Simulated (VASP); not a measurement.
Calculation: AM05 GGA, VASP's PBE PAW potentials (set 64) (plane waves; VASP 6.6.1).

The input files of a VASP run:

### INCAR
```
SYSTEM = Ti
PREC = Accurate
ENCUT = 520
EDIFF = 1E-7
NELM = 100
ALGO = Normal
LREAL = .FALSE.
LASPH = .TRUE.
ISMEAR = 0
SIGMA = 0.05
GGA = AM
LMAXMIX = 4
LWAVE = .FALSE.
LCHARG = .FALSE.
LORBIT = 11
ICHARG = 11
```

**KPOINTS**
```
k-points along high-symmetry lines
10
Line-mode
Reciprocal
  0.000000   0.000000   0.000000 ! GAMMA
 -0.000000   0.500000   0.000000 ! M

 -0.000000   0.500000   0.000000 ! M
 -0.333333   0.666667   0.000000 ! K

 -0.333333   0.666667   0.000000 ! K
  0.000000   0.000000   0.000000 ! GAMMA

  0.000000   0.000000   0.000000 ! GAMMA
  0.000000   0.000000   0.500000 ! A

  0.000000   0.000000   0.500000 ! A
 -0.000000   0.500000   0.500000 ! L

 -0.000000   0.500000   0.500000 ! L
 -0.333333   0.666667   0.500000 ! H

 -0.333333   0.666667   0.500000 ! H
  0.000000   0.000000   0.500000 ! A

 -0.000000   0.500000   0.500000 ! L
 -0.000000   0.500000   0.000000 ! M

 -0.333333   0.666667   0.500000 ! H
 -0.333333   0.666667   0.000000 ! K
```

POSCAR:
```
Ti
1
    1.4495940033    -2.5107705198     0.0000000000
    1.4495940033     2.5107705198     0.0000000000
    0.0000000000     0.0000000000     4.5946787775
Ti
2
Direct
  0.3333330000   0.6666670000   0.2500000000
  0.6666670000   0.3333330000   0.7500000000
```

POTCAR, in this order: Ti_sv (PBE.64 set). Program: vasp_std. Read from the step before: CHGCAR.

What VASP printed:

### OSZICAR
```
       N       E                     dE             d eps       ncg     rms          rms(c)
DAV:   1     0.250231478384E+03    0.25023E+03   -0.13916E+04  2896   0.191E+03
DAV:   2     0.139253524436E+02   -0.23631E+03   -0.23483E+03  2944   0.494E+02
DAV:   3    -0.148744694275E+02   -0.28800E+02   -0.28526E+02  5656   0.137E+02
DAV:   4    -0.162230480019E+02   -0.13486E+01   -0.13485E+01  3016   0.312E+01
DAV:   5    -0.163052095665E+02   -0.82162E-01   -0.82161E-01  4608   0.516E+00
DAV:   6    -0.163058598955E+02   -0.65033E-03   -0.65033E-03  3088   0.574E-01
DAV:   7    -0.163058821162E+02   -0.22221E-04   -0.22221E-04  4832   0.957E-02
DAV:   8    -0.163058824431E+02   -0.32685E-06   -0.32666E-06  3176   0.920E-03
DAV:   9    -0.163058824583E+02   -0.15187E-07   -0.15695E-07  2952   0.171E-03
   1 F= -.16305882E+02 E0= -.16303550E+02  d E =-.466447E-02
```

### OUTCAR
```
 val. band max:        8.6915957857   @ k =  -0.3333   0.6667   0.2222

 cond. band min:       8.7148001719   @ k =   0.0000   0.0000   0.5000



 k-point     1 :       0.0000    0.0000    0.0000
  band No.  band energies     occupation
      1     -47.8434      2.00000
      2     -47.6802      2.00000
      3     -24.6508      2.00000
      4     -23.9133      2.00000
      5     -23.9133      2.00000
      6     -23.8400      2.00000
      7     -23.7993      2.00000
      8     -23.7993      2.00000
      9       2.3332      2.00000
     10       5.8477      2.00000
     11       9.4263      0.00000
     12       9.4263      0.00000
     13       9.4935      0.00000
     14       9.5462      0.00000
     15       9.9541      0.00000
     16       9.9541      0.00000

 k-point     2 :       0.0000    0.0556    0.0000
  band No.  band energies     occupation
      1     -47.8397      2.00000
      2     -47.6788      2.00000
      3     -24.6430      2.00000
      4     -23.9295      2.00000
      5     -23.9188      2.00000
      6     -23.8432      2.00000
      7     -23.8162      2.00000
      8     -23.8013      2.00000
      9       2.4236      2.00000
     10       5.9201      2.00000
     11       9.2262      0.00000
     12       9.3041      0.00000
     13       9.4911      0.00000
     14       9.7080      0.00000
     15       9.9067      0.00000
     16      10.0117      0.00000

 k-point     3 :       0.0000    0.1111    0.0000
  band No.  band energies     occupation
      1     -47.8291      2.00000
      2     -47.6746      2.00000
      3     -24.6200      2.00000
      4     -23.9761      2.00000
      5     -23.9341      2.00000
      6     -23.8643      2.00000
      7     -23.8531      2.00000
      8     -23.8075      2.00000
      9       2.6895      2.00000
     10       6.1246      2.00000
     11       8.8664      0.00001
     12       8.9261      0.00000
     13       9.6819      0.00000
     14       9.7503      0.00000
...
```

The density is held fixed in this step, so its total energy and stress have no physical meaning.

The crystal is Ti in the hcp structure, a metal, run without spin polarization. The "val. band max" and "cond. band min" in the log are only the highest filled and lowest empty levels among the sampled k-points, so their difference is no band gap. It was relaxed first, which changed the volume by -5 %.
